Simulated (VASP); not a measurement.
Method: LDA (Ceperley-Alder, Perdew-Zunger), VASP's LDA PAW potentials (set 64) (plane waves; VASP).

VASP ran on this input.

### KPOINTS
```
Automatic mesh
0
Gamma
5 5 3
0 0 0
```

File POSCAR:
```
Zr2SN2
1
    3.6321170000     0.0000000000     0.0000000000
   -1.8160590000     3.1455050000     0.0000000000
    0.0000000000     0.0000000000     6.4600500000
Zr S N
2 1 2
Direct
  0.6578540000   0.3313980000   0.2971400000
  0.3272860000   0.6722950000   0.7097890000
  0.0129910000   0.0074200000  -0.0091940000
  0.3344170000   0.6604910000   0.3622930000
  0.6674520000   0.3283960000   0.6399710000
```

INCAR:
```
ALGO = Normal
EDIFF = 1E-6
ENCUT = 400
ISIF = 2
ISMEAR = 0
LASPH = .TRUE.
LCHARG = .FALSE.
LMAXMIX = 4
LREAL = .FALSE.
LWAVE = .FALSE.
NELM = 100
PREC = Accurate
SIGMA = 0.01
SYSTEM = Zr2SN2
```

POTCAR, in this order: Zr_sv S N (LDA.64 set). Program: vasp_std.

Output of the run:

OSZICAR:
```
       N       E                     dE             d eps       ncg     rms          rms(c)
DAV:   1     0.289050307718E+03    0.28905E+03   -0.18963E+04  1832   0.133E+03
DAV:   2    -0.362595374915E+02   -0.32531E+03   -0.32031E+03  2304   0.388E+02
DAV:   3    -0.595536962680E+02   -0.23294E+02   -0.23249E+02  3136   0.909E+01
DAV:   4    -0.606539009737E+02   -0.11002E+01   -0.10998E+01  2544   0.175E+01
DAV:   5    -0.606923911516E+02   -0.38490E-01   -0.38489E-01  2784   0.266E+00    0.330E+01
DAV:   6    -0.508288205050E+02    0.98636E+01   -0.69050E+01  1944   0.451E+01    0.134E+01
DAV:   7    -0.506816774823E+02    0.14714E+00   -0.57988E+00  2832   0.136E+01    0.776E+00
DAV:   8    -0.506539484401E+02    0.27729E-01   -0.72956E-01  2352   0.500E+00    0.167E+00
DAV:   9    -0.506308062147E+02    0.23142E-01   -0.20470E-01  2504   0.214E+00    0.723E-01
DAV:  10    -0.506309858952E+02   -0.17968E-03   -0.28424E-02  2256   0.104E+00    0.261E-01
DAV:  11    -0.506307454258E+02    0.24047E-03   -0.45253E-03  2400   0.367E-01    0.110E-01
DAV:  12    -0.506306646748E+02    0.80751E-04   -0.82062E-04  3000   0.168E-01    0.327E-02
DAV:  13    -0.506306660297E+02   -0.13549E-05   -0.44383E-05  2424   0.441E-02    0.121E-02
DAV:  14    -0.506306647622E+02    0.12675E-05   -0.57652E-06  2064   0.149E-02    0.491E-03
DAV:  15    -0.506306645786E+02    0.18365E-06   -0.13171E-06  1680   0.790E-03
   1 F= -.50630665E+02 E0= -.50630665E+02  d E =-.904591E-16
```

OUTCAR:
```
------------------------ aborting loop because EDIFF is reached ----------------------------------------
  FORCE on cell =-STRESS in cart. coord.  units (eV):
  Direction    XX          YY          ZZ          XY          YZ          ZX
  --------------------------------------------------------------------------------------
  Total       -5.3072942     -5.1966081     -5.3338239     -0.0743487     -0.1681835     -0.0855708
  in kB     -115.2119831   -112.8091850   -115.7878960     -1.6139800     -3.6509658     -1.8575906
  external PRESSURE =    -114.6030214 kB  Pullay stress =       0.0000000 kB
  volume of cell :       73.81
      direct lattice vectors                 reciprocal lattice vectors
     3.632117000  0.000000000  0.000000000     0.275321527  0.158957032  0.000000000
    -1.816059000  3.145505000  0.000000000     0.000000000  0.317913976  0.000000000
     0.000000000  0.000000000  6.460050000     0.000000000  0.000000000  0.154797563
 POSITION                                       TOTAL-FORCE (eV/Angst)
 -----------------------------------------------------------------------------------
      1.78756      1.04241      1.91954         0.417537     -0.091649      0.414133
     -0.03219      2.11471      4.58527         0.416258     -0.318513     -0.663460
      0.03371      0.02334      6.40066        -0.110989     -0.088776      0.526692
      0.01515      2.07758      2.34043        -0.411260      0.208578      0.270344
      1.82788      1.03297      4.13424        -0.311546      0.290359     -0.547708
 -----------------------------------------------------------------------------------
    total drift:                                0.000031      0.000008     -0.000298
  FREE ENERGIE OF THE ION-ELECTRON SYSTEM (eV)
  ---------------------------------------------------
  free  energy   TOTEN  =       -50.6306645786 eV

  energy  without entropy=      -50.6306645786  energy(sigma->0) =      -50.63066458
```
(Selected blocks of OUTCAR.)

At this cut-off the stress carries a Pulay error, which pulls relaxed volumes low.

The structure comes from a computed database's Zr2SN2 entry (P-3m1); how it stands against other phases isn't given here. The cell was not relaxed at this level, atoms are displaced from their ideal sites.
